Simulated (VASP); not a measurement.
Here is the system:

```
CELL_PARAMETERS angstrom
      0.00000     3.09567     3.09567
      3.09567     0.00000     3.09567
      3.09567     3.09567     0.00000
ATOMIC_POSITIONS crystal
  Cd 0.00000 0.00000 0.00000
  Se 0.25000 0.25000 0.25000
```

Computed with PBE GGA, VASP's PBE PAW potentials (set 64) (plane waves; VASP). Run with 480 eV cut-off, 8×8×8 Γ-centred mesh, Gaussian smearing of 0.050 eV, potentials Cd Se.

Each row applies one change to this cell, which was relaxed at other settings and keeps the small stress of the first row; at a fixed cut-off the stress holds a Pulay part, so it need not integrate to ΔE exactly. The atoms keep their fractional coordinates and aren't relaxed after the strain, which makes the crystal look stiffer under shear than it is with relaxed atoms. Stress is in GPa, positive when the cell is compressed; gaps are those on the k-mesh, and 0.00 means metallic.

| change | ΔE (meV/atom) | σxx | σyy | σzz | largest shear component, with its sign (GPa) | gap (eV) |
|---|---|---|---|---|---|---|
| none | 0.0 | 0.32 | 0.32 | 0.32 | 0.00 | 0.50 |
| shear strain γ_xy = +3.0 % | 3.3 | 0.39 | 0.39 | 0.38 | -1.17 | 0.46 |
| biaxial strain of -1.0 % in the xy plane | 3.2 | 1.35 | 1.35 | 1.18 | 0.00 | 0.53 |
| isotropic strain of +3.0 % | 25.1 | -3.02 | -3.02 | -3.02 | 0.00 | 0.31 |
| biaxial strain of -2.0 % in the xy plane | 10.3 | 2.48 | 2.48 | 2.16 | 0.00 | 0.56 |

Failed runs are left out, and for metals the shear rows, which the mesh's noise covers.

The compound is CdSe in the zinc blende structure, whereas wurtzite is the usual form.
